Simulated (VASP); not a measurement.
Write the native input for VASP 6.6.1 that does the following.

- Task: single point
- Functional: PBE
- Potentials or basis: VASP PAW PBE potentials, release 64 (P, Pd, Sr_sv)
- Cutoff: 520 eV
- k mesh: 3 × 4 × 1
- Occupations: methfessel-paxton, width 0.15 eV
- Spin: no spin polarisation
- Dipole correction: no
- Further INCAR settings: LREAL = Auto; ALGO = Fast; EDIFF = 1e-06; NBANDS = 73

The structure of SrP2Pd2 lies in POSCAR:

```
SrP2Pd2
1.0
   -5.7715750000      0.0000000000      0.0000000000
   -1.6300980000      3.9546960000      0.0000000000
    0.0000000000      0.0000000000    -22.3006990000
P Pd Sr
6 6 3
Direct
    0.7108143720      0.6484404870      0.9546866222
    0.3872963413      0.8647296783      0.7775603805
    0.0385615431      0.0556280432      0.6071389960
    0.0768397199      0.4786931789      0.9225588400
    0.7701808753      0.6751178852      0.7394689736
    0.4076414267      0.8425315119      0.5689259337
    0.2962503174      0.8569933062      0.8937822084
    0.9970529947      0.0332242984      0.7174541928
    0.6751923329      0.2155930570      0.5451279801
    0.4605139503      0.2628100870      0.9741877598
    0.1378500549      0.4621164307      0.8038096474
    0.8413423578      0.6323254683      0.6270532596
    0.7154251433      0.1618455628      0.8418124921
    0.4174767532      0.3408117843      0.6714583700
    0.1113016531      0.4932882325      0.4953052368
```

The cell was built by a generator and needn't be a form met in nature.

The input as run:

INCAR

```
PREC = Accurate
ENCUT = 520
EDIFF = 1E-6
ISMEAR = 1
SIGMA = 0.15
LREAL = Auto
LASPH = T
NELM = 100
ALGO = Fast
ISIF = 2
LWAVE = F
LCHARG = F
GGA = PE
NBANDS = 73
```

KPOINTS

```
regular mesh
0
Gamma
  3 4 1
```

Potentials or basis: VASP PAW PBE potentials, release 64 (P, Pd, Sr_sv).

Launch:

```sh
$ cat potpaw_PBE.64/P/POTCAR potpaw_PBE.64/Pd/POTCAR potpaw_PBE.64/Sr_sv/POTCAR > POTCAR
$ mpirun -np 1 vasp_std > vasp.out
```

Results of the run:

```
Largest force          : 1.749 eV/Å
Band gap on the k mesh : none (metal or under the smearing width)
```

Caveat: the k mesh is coarse (spacing up to 0.40 Å⁻¹), so the values aren't converged.

It took 7.8 min on 1 thread of Intel(R) Xeon(R) 6975P-C (Granite Rapids), on a shared host, peak memory 0.63 GiB.
